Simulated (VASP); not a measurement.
OSZICAR of a VASP run on Be:

### OSZICAR
```
       N       E                     dE             d eps       ncg     rms           ort
SDA:   1    -0.114460339134E+01   -0.11446E+01    0.00000E+00     5   0.157E-01   0.000E+00
CGA:   2    -0.115142467485E+01   -0.68213E-02   -0.68294E-02     5   0.101E-02  -0.346E-04
CGA:   3    -0.115177256867E+01   -0.34789E-03   -0.34826E-03     5   0.100E-03  -0.284E-05
CGA:   4    -0.115181638945E+01   -0.43821E-04   -0.44981E-04     5   0.175E-04  -0.522E-05
CGA:   5    -0.115182445927E+01   -0.80698E-05   -0.83586E-05     5   0.349E-05  -0.118E-05
CGA:   6    -0.115182581711E+01   -0.13578E-05   -0.13123E-05     5   0.349E-06   0.376E-06
SDA:   7    -0.115182591290E+01   -0.95785E-07   -0.10061E-06     5   0.623E-07   0.144E-06
   1 F= -.11518259E+01 E0= -.11518259E+01  d E =-.573980E-13  mag=    -0.0000
```

**Question.** Which electronic solver shows in the log?

**Answer.** It is steepest descent (the opening step of the all-band solvers) and then all-band conjugate gradients (ALGO = All or Conjugate). The INCAR had ALGO = All.

**Question.** How was spin treated?

**Answer.** Collinear spin (ISPIN = 2): the summary line carries one mag value, 0.00 μB in the cell.

**Question.** Can the final energy be trusted as converged?

**Answer.** The calculation finished and met its thresholds. It stopped with EDIFF = 1E-6, NELM = 200 (TPSS meta-GGA, plane waves, VASP's PBE PAW potentials (set 64)). The atom is in its closed-shell 2s² state, the ground state of Be.

The cell is a free atom in a box. The total moment is held at zero (NUPDOWN = 0), which fits beryllium's singlet ground state.
